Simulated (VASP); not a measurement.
OSZICAR of a VASP run on InSb (zinc blende):

**OSZICAR**
```
       N       E                     dE             d eps       ncg     rms          rms(c)
DAV:   1     0.113338423991E+03    0.11334E+03   -0.81080E+03   754   0.146E+03
DAV:   2     0.133394770234E+01   -0.11200E+03   -0.10904E+03   814   0.319E+02
DAV:   3    -0.551306808681E+01   -0.68470E+01   -0.67508E+01   944   0.851E+01
DAV:   4    -0.569157166332E+01   -0.17850E+00   -0.17845E+00   959   0.155E+01
DAV:   5    -0.569842963567E+01   -0.68580E-02   -0.68579E-02  1070   0.253E+00    0.660E+00
DAV:   6    -0.553623980075E+01    0.16219E+00   -0.20596E-01  1041   0.992E+00    0.377E+00
DAV:   7    -0.549637311368E+01    0.39867E-01   -0.13229E-01   968   0.479E+00    0.909E-01
DAV:   8    -0.549670204704E+01   -0.32893E-03   -0.12352E-02  1038   0.176E+00    0.520E-01
DAV:   9    -0.549704923962E+01   -0.34719E-03   -0.83106E-04   857   0.250E-01    0.200E-01
DAV:  10    -0.549717467416E+01   -0.12543E-03   -0.12751E-04   919   0.173E-01    0.532E-02
DAV:  11    -0.549720114979E+01   -0.26476E-04   -0.42125E-05   799   0.868E-02    0.135E-02
DAV:  12    -0.549720168970E+01   -0.53991E-06   -0.18401E-06   777   0.234E-02
   1 F= 0.41207693E+01 E0= 0.41207693E+01  d E =0.412077E+01
```

Q: Which electronic solver shows in the log?

A: It is blocked Davidson (ALGO = Normal, or the opening steps of other solvers). The INCAR had ALGO = Normal.

Q: Can the final energy be trusted as converged?

A: Self-consistency was reached. It stopped with EDIFF = 1E-6, NELM = 100, NSW = 40 and EDIFFG = -0.02 after 1 ionic step (PBE GGA, plane waves, VASP's PBE PAW potentials (set 64)).

The compound is InSb in the zinc blende structure. This run relaxes it under an external pressure of 30 GPa (PSTRESS = 300), so F and E0 in the last line are the enthalpy E + pV, while the energy itself is the E of the last DAV line. Zinc blende is hypothetical at this pressure: real InSb turns into denser phases well below it.
